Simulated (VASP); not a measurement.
# MnRuN2 (Pmmm) in VASP: relaxation of cell and atoms with PBE

Aim: the relaxation of cell and atoms of MnRuN2 with PBE.

Everything below comes from runs of VASP 6.6.1. Logs are shortened: lines on timing, memory, paths and dates and some standing lists are left out, and cuts for length are marked.

### Step 1. The crystal as given

It takes space group Pmmm (No. 47, orthorhombic). Conventional cell: a = 2.607 Å, b = 3.191 Å, c = 5.076 Å, α = 90.00°, β = 90.00°, γ = 90.00°. Mn (site symmetry mmm) has 4 N at 1.75 Å as nearest neighbours. Ru (site symmetry mmm) is surrounded by 8 N at 2.47 Å and 2 Ru at 2.61 Å. N (site symmetry mm2) is surrounded by 2 Mn at 1.75 Å.

The cell was built by a generator and needn't be a form met in nature.

### Step 2. Relaxation of cell and atoms, PBE, collinear spin, ferromagnetic start

INCAR reads:

```
PREC = Normal ; ENCUT = 520
EDIFF = 1E-4 ; ISMEAR = 0
SIGMA = 0.15 ; LREAL = False
LASPH = True ; NELM = 60
ALGO = Fast ; ISIF = 3
LWAVE = False ; LCHARG = False
ISPIN = 2 ; MAGMOM = 4 1 0 0
LORBIT = 11 ; LMAXMIX = 4
GGA = PE ; IBRION = 2
NSW = 24 ; EDIFFG = -0.08
```

KPOINTS reads:

```
Automatic mesh
0
Gamma
  6 5 3
```

POSCAR reads:

```
MnRuN2
1.0
    2.6068041700      0.0000000000      0.0000000000
    0.0000000000      3.1907271000      0.0000000000
    0.0000000000      0.0000000000      5.0755404900
Mn Ru N
1 1 2
Direct
    0.0000000000      0.0000000000      0.5000000000
    0.0000000000      0.5000000000      0.0000000000
    0.5000000000      0.0000000000      0.7303900100
    0.5000000000      0.0000000000      0.2696099900
```

Potentials or basis: VASP PAW PBE potentials, release 64 (Mn_pv, Ru_pv, N).

Launch:

```sh
$ cat potpaw_PBE.64/Mn_pv/POTCAR potpaw_PBE.64/Ru_pv/POTCAR potpaw_PBE.64/N/POTCAR > POTCAR
$ mpirun -np 1 vasp_std > vasp.out
```

OUTCAR:

```text
PREC = Normal
   ENCUT = 520
   EDIFF = 1E-4
   ISMEAR = 0
   LREAL = False
   LASPH = True
   NELM = 60
   ISIF = 3
   ISPIN = 2
   LORBIT = 11
   GGA = PE
   IBRION = 2
   NSW = 24
   EDIFFG = -0.08

 ion  position               nearest neighbor table
   1  0.000  0.000  0.500-   3 1.75   4 1.75   3 1.75   4 1.75   2 3.00   2 3.00   2 3.00   2 3.00

   2  0.000  0.500  0.000-   3 2.47   4 2.47   3 2.47   4 2.47   3 2.47   4 2.47   3 2.47   4 2.47
                             1 3.00   1 3.00   1 3.00   1 3.00
   3  0.500  0.000  0.730-   1 1.75   1 1.75   2 2.47   2 2.47   2 2.47   2 2.47
   4  0.500  0.000  0.270-   1 1.75   1 1.75   2 2.47   2 2.47   2 2.47   2 2.47

  LATTYP: Found a simple orthorhombic cell.
 ALAT       =     2.6068041700
 B/A-ratio  =     1.2239995381
 C/A-ratio  =     1.9470355880

  Lattice vectors:

 A1 = (   2.6068041700,   0.0000000000,   0.0000000000)
 A2 = (   0.0000000000,   3.1907271000,   0.0000000000)
 A3 = (   0.0000000000,   0.0000000000,   5.0755404900)

Analysis of symmetry for initial positions (statically):
=====================================================================
 Subroutine PRICEL returns:
 Original cell was already a primitive cell.

 Routine SETGRP: Setting up the symmetry group for a
 simple orthorhombic supercell.

 Subroutine GETGRP returns: Found  8 space group operations
 (whereof  8 operations were pure point group operations)
 out of a pool of  8 trial point group operations.

The static configuration has the point symmetry D_2h.

Analysis of symmetry for dynamics (positions and initial velocities):
=====================================================================
 Subroutine PRICEL returns:
 Original cell was already a primitive cell.

 Routine SETGRP: Setting up the symmetry group for a
 simple orthorhombic supercell.

 Subroutine GETGRP returns: Found  8 space group operations
 (whereof  8 operations were pure point group operations)
 out of a pool of  8 trial point group operations.

The dynamic configuration has the point symmetry D_2h.

Analysis of structural, dynamic, and magnetic symmetry:
=====================================================================
 Subroutine PRICEL returns:
 Original cell was already a primitive cell.

 Routine SETGRP: Setting up the symmetry group for a
 simple orthorhombic supercell.

 Subroutine GETGRP returns: Found  8 space group operations
 (whereof  8 operations were pure point group operations)
 out of a pool of  8 trial point group operations.

The overall configuration has the point symmetry D_2h.

 Subroutine INISYM returns: Found  8 space group operations
 (whereof  8 operations are pure point group operations),
 and found     1 'primitive' translations

----------------------------------------------------------------------------------------

                                     Primitive cell

  volume of cell :      42.2163

  direct lattice vectors                    reciprocal lattice vectors
     2.606804170  0.000000000  0.000000000     0.383611478  0.000000000  0.000000000
     0.000000000  3.190727100  0.000000000     0.000000000  0.313408188  0.000000000
     0.000000000  0.000000000  5.075540490     0.000000000  0.000000000  0.197023352

  length of vectors
     2.606804170  3.190727100  5.075540490     0.383611478  0.313408188  0.197023352

  position of ions in fractional coordinates (direct lattice)
     0.000000000  0.000000000  0.500000000
     0.000000000  0.500000000  0.000000000
     0.500000000  0.000000000  0.730390010
     0.500000000  0.000000000  0.269609990

  ion indices of the primitive-cell ions
   primitive index   ion index
                 1           1
                 2           2
                 3           3
                 4           4

----------------------------------------------------------------------------------------

 KPOINTS: Automatic mesh

Automatic generation of k-mesh.
[... 28 lines left out ...]
  0.166667  0.200000  0.000000      4.000000
[... 16 lines left out ...]
  0.333333  0.400000  0.333333      8.000000
  0.500000  0.400000  0.333333      4.000000
   k-points           NKPTS =     24   k-points in BZ     NKDIM =     24   number of bands    NBANDS=     25
   number of dos      NEDOS =    301   number of ions     NIONS =      4
   total plane-waves  NPLWV =   8064
   dimension x,y,z NGX =    16 NGY =   18 NGZ =   28
   dimension x,y,z NGXF=    32 NGYF=   36 NGZF=   56
   ions per type =               1   1   2
   NGX,Y,Z   is equivalent  to a cutoff of  10.20,  9.38,  9.17 a.u.
   NGXF,Y,Z  is equivalent  to a cutoff of  20.41, 18.76, 18.34 a.u.
 SYSTEM =  unknown system
   PREC   = normal    normal or accurate (medium, high low for compatibility)
   ISTART =      0    job   : 0-new  1-cont  2-samecut
   ICHARG =      2    charge: 1-file 2-atom 10-const
   ISPIN  =      2    spin polarized calculation?
   LNONCOLLINEAR =      F non collinear calculations
   LSORBIT =      F    spin-orbit coupling
   LASPH  =      T    aspherical Exc in radial PAW
   ENCUT  =  520.0 eV  38.22 Ry    6.18 a.u.   4.85  5.93  9.44*2*pi/ulx,y,z
   NELM   =     60;   NELMIN=  2; NELMDL= -5     # of ELM steps
   EDIFF  = 0.1E-03   stopping-criterion for ELM
   LREAL  =      F    real-space projection
   EDIFFG = -.8E-01   stopping-criterion for IOM
   NSW    =     24    number of steps for IOM
   IBRION =      2    ionic relax: 0-MD 1-quasi-New 2-CG
   NFREE  =      1    steps in history (QN), initial steepest desc. (CG)
   ISIF   =      3    stress and relaxation
   ISYM   =      2    0-nonsym 1-usesym 2-fastsym
   POTIM  = 0.5000    time-step for ionic-motion
   TEBEG  =    0.0;   TEEND  =   0.0 temperature during run
   PSTRESS=    0.0 pullay stress
   NELECT =      37.0000    total number of electrons
   NUPDOWN=      -1.0000    fix difference up-down
   EMIN   =  10.00;   EMAX   =-10.00  energy-range for DOS
   EFERMI =   0.00;   METHOD = LEGACY
   ISMEAR =     0;   SIGMA  =   0.15  broadening in eV -4-tet -1-fermi 0-gaus
   EFERMI_NEDOS =   21; number of points for ismear=-14 and -15
   IALGO  =     68    algorithm
   IMIX   =      4    mixing-type and parameters
     AMIX     =   0.40;   BMIX     =  1.00
     AMIX_MAG =   1.60;   BMIX_MAG =  1.00
  volume/ion in A,a.u.               =      10.55        71.22
  Fermi-wavevector in a.u.,A,eV,Ry     =   1.566686  2.960607 33.395566  2.454505
  Thomas-Fermi vector in A             =   2.668977
   LORBIT       =     11    0 simple, 1 ext, 2 COOP (PROOUT), +10 PAW based schemes
   GGA     = PE    functional components
   LHFCALC =     F    Hartree Fock is set to
   AEXX    =    0.0000 exact exchange contribution
   IVDW    =     0    specifies the selected vdW correction
   LEPSILON=     F    determine dielectric tensor
   LRPA    =     F    only Hartree local field effects (RPA)
 conjugate gradient relaxation of ions
 spin polarized calculation
 RMM-DIIS sequential band-by-band and
 Gauss-broadening in eV      SIGMA  =   0.15
  energy-cutoff  :      520.00
  volume of cell :       42.22
 maximum number of plane-waves:      1156
   NGX =  9   NGY = 11   NGZ = 19

--------------------------------------- Ionic step        1  -------------------------------------------

 number of electron      36.9999937 magnetization       0.0356140

 Free energy of the ion-electron system (eV)
  ---------------------------------------------------
  ext. energy  EPLUGINS =         0.00000000
  ---------------------------------------------------
  free energy    TOTEN  =       -30.77486685 eV

  energy without entropy =      -30.73689222  energy(sigma->0) =      -30.75587954

------------------------ aborting loop because EDIFF is reached ----------------------------------------

  FORCE on cell =-STRESS in cart. coord.  units (eV):
  Direction    XX          YY          ZZ          XY          YZ          ZX
  --------------------------------------------------------------------------------------
  -------------------------------------------------------------------------------------
  Total        7.4601415     -6.4080420      3.6655133      0.0000000      0.0000000      0.0000000
  in kB      283.1243908   -243.1955171    139.1121360      0.0000000      0.0000000      0.0000000
  external PRESSURE =      59.6803366 kB  Pullay stress =       0.0000000 kB
[... 65 lines left out ...]
--------------------------------------- Ionic step        3  -------------------------------------------

 number of electron      37.0000101 magnetization       0.0053791

 E-fermi :   8.3674     XC(G=0): -12.6750

 val. band max:        8.3555635923   @ k =   0.1667   0.2000   0.3333
 cond. band min:       8.4115922415   @ k =   0.0000   0.2000   0.3333
 fundamental gap:      0.0560286492
 Fermi energy:         8.3673537097

 spin component 1

 k-point     1 :       0.0000    0.0000    0.0000
  band No.  band energies     occupation
      1     -40.3026      1.00000
      2     -40.2417      1.00000
      3     -39.5483      1.00000
      4     -34.7414      1.00000
      5     -34.7157      1.00000
      6     -34.6973      1.00000
[... 1367 lines left out ...]
  FREE ENERGIE OF THE ION-ELECTRON SYSTEM (eV)
  ---------------------------------------------------
  free  energy   TOTEN  =       -31.6958100936 eV

  energy  without entropy=      -31.6387317566  energy(sigma->0) =      -31.66727093

[... ionic steps 4 to 10 ...]

--------------------------------------- Ionic step       11  -------------------------------------------

 number of electron      37.0000010 magnetization      -0.0267803

 number of electron      37.0000010 magnetization       0.0108431
[... 75 lines left out ...]
 number of electron      36.9999992 magnetization       0.0029071

 number of electron      36.9999992 magnetization      -0.0008174

 Free energy of the ion-electron system (eV)
  ---------------------------------------------------
  ext. energy  EPLUGINS =         0.00000000
  ---------------------------------------------------
  free energy    TOTEN  =       -32.36853127 eV

  energy without entropy =      -32.30891526  energy(sigma->0) =      -32.33872326

 E-fermi :  10.8432     XC(G=0): -13.6234

 val. band max:       10.8340964728   @ k =   0.5000   0.4000   0.3333
 cond. band min:      10.8448363722   @ k =   0.0000   0.2000   0.0000
 fundamental gap:      0.0107398994
 Fermi energy:        10.8431911130

 spin component 1

 k-point     1 :       0.0000    0.0000    0.0000
  band No.  band energies     occupation
      1     -37.7966      1.00000
      2     -37.6599      1.00000
      3     -37.0956      1.00000
      4     -32.9749      1.00000
      5     -32.8972      1.00000
      6     -32.8585      1.00000
[... 1367 lines left out ...]
  FREE ENERGIE OF THE ION-ELECTRON SYSTEM (eV)
  ---------------------------------------------------
  free  energy   TOTEN  =       -32.3685312694 eV

  energy  without entropy=      -32.3089152557  energy(sigma->0) =      -32.33872326

 reached required accuracy - stopping structural energy minimisation

 total charge

# of ion       s       p       d       tot
------------------------------------------
    1        0.348   6.391   5.238  11.977
    2        0.284   6.283   5.957  12.524
    3        1.275   2.364   0.000   3.639
    4        1.275   2.364   0.000   3.639
--------------------------------------------------
tot          3.182  17.401  11.195  31.778

 magnetization (x)

# of ion       s       p       d       tot
------------------------------------------
    1       -0.000  -0.000  -0.001  -0.001
    2       -0.000   0.000   0.000   0.000
    3       -0.000   0.000   0.000   0.000
    4       -0.000   0.000   0.000   0.000
--------------------------------------------------
tot         -0.000   0.000  -0.001  -0.001
```

It took 2.4 min on 1 thread of Intel Xeon Platinum 8488C (Sapphire Rapids), shared host; peak memory 0.16 GiB.

Results:

| Item | Value |
| --- | --- |
| Free energy | -32.3685 eV |
| Relaxed volume | 9.31 Å³/atom |
| Relaxed cell | a = 2.619 Å, b = 2.731 Å, c = 5.205 Å, α = 90.00°, β = 90.00°, γ = 90.00° |
| Space group after relaxing (to 0.05 Å) | Pmmm (No. 47) |
| Energy gained by relaxing | 398.4 meV/atom |
| Ionic steps | 13 |
| Pressure after relaxing | 0.0 GPa |
| Largest force after relaxing | 0.072 eV/Å |
| Band gap on the k mesh | none (metal or under the smearing width) |
| Net moment | 0.00 μB per cell |
| Valence electrons inside the program's atomic spheres | Mn 11.98; Ru 12.52; N 3.64 |

Forces in eV/Å, atoms in the order of the input:
```
Mn   0.000  0.000  0.000
Ru   0.000  0.000  0.000
N    0.000  0.000  0.072
N    0.000  0.000 -0.072
```

The path:
```tsv
step	energy change (eV)	largest force (eV/Å)	pressure (GPa)	volume (Å³)
1	0.0000	4.8702	5.97	42.22
2	-0.5675	1.3169	-30.90	44.34
3	-0.9209	0.4918	-25.07	43.50
4	-1.3000	2.1932	15.62	35.35
5	-1.5181	0.8181	-8.68	37.96
6	-1.5131	1.0169	-0.98	37.51
7	-1.5162	0.9397	-2.10	37.70
8	-1.5174	0.8814	-2.52	37.83
9	-1.5759	0.2133	3.62	37.10
10	-1.5779	0.0593	2.64	37.20
11	-1.5895	0.1136	-2.18	37.70
12	-1.5905	0.0959	-2.21	37.60
13	-1.5937	0.0719	0.04	37.23
```

Final structure:
```cif
data_structure
_symmetry_space_group_name_H-M 'P 1'
_symmetry_Int_Tables_number 1
_cell_length_a 2.6194
_cell_length_b 2.7306
_cell_length_c 5.2053
_cell_angle_alpha 90.000
_cell_angle_beta 90.000
_cell_angle_gamma 90.000
_cell_volume 37.23
loop_
_atom_site_label
_atom_site_type_symbol
_atom_site_fract_x
_atom_site_fract_y
_atom_site_fract_z
_atom_site_occupancy
Mn1 Mn 0.00000 0.00000 0.50000 1
Ru1 Ru 0.00000 0.50000 0.00000 1
N1 N 0.50000 0.00000 0.76763 1
N2 N 0.50000 0.00000 0.23237 1
```

Caveat: the k mesh is coarse (spacing up to 0.41 Å⁻¹), so the values aren't converged; the starting moments collapsed, and a magnetic state may lie lower; the relaxation stopped at a loose force limit of 0.08 eV/Å, so its end isn't a converged minimum. With open d or f shells a metallic result of PBE can be an artefact of self-interaction; +U or a hybrid may open a gap.
